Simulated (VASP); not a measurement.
A cell of TiN (rock salt) near equilibrium:

```
CELL_PARAMETERS angstrom
      0.00000     2.10317     2.10317
      2.10317     0.00000     2.10317
      2.10317     2.10317     0.00000
ATOMIC_POSITIONS crystal
  Ti 0.00000 0.00000 0.00000
  N  0.50000 0.50000 0.50000
```

These are PBEsol GGA, VASP's PBE PAW potentials (set 64) (plane waves; VASP) values and carry that method's errors.

```
run               ΔE (meV/atom)    σxx    σyy    σzz  largest shear component, with its sign (GPa)  largest force (eV/Å)
----------------  -------------  -----  -----  -----  --------------------------------------------  --------------------
as it is                    0.0  -0.13  -0.13  -0.13                                          0.00                 0.000
after one change           83.5  39.82  10.85  39.82                                          0.00                 0.000
```
Stress is in GPa, positive when the cell is compressed.

Problem. Name the change that produced these shifts.
A. atom 1 (Ti) moved by -0.075 Å along y
B. biaxial strain of +1.0 % in the yz plane
C. isotropic strain of -2.0 %
D. biaxial strain of -4.0 % in the xz plane

Solution. D, biaxial strain of -4.0 % in the xz plane

The compound is TiN in the rock salt structure. The electron count is odd and the run is not spin-polarised, which forces a metal.
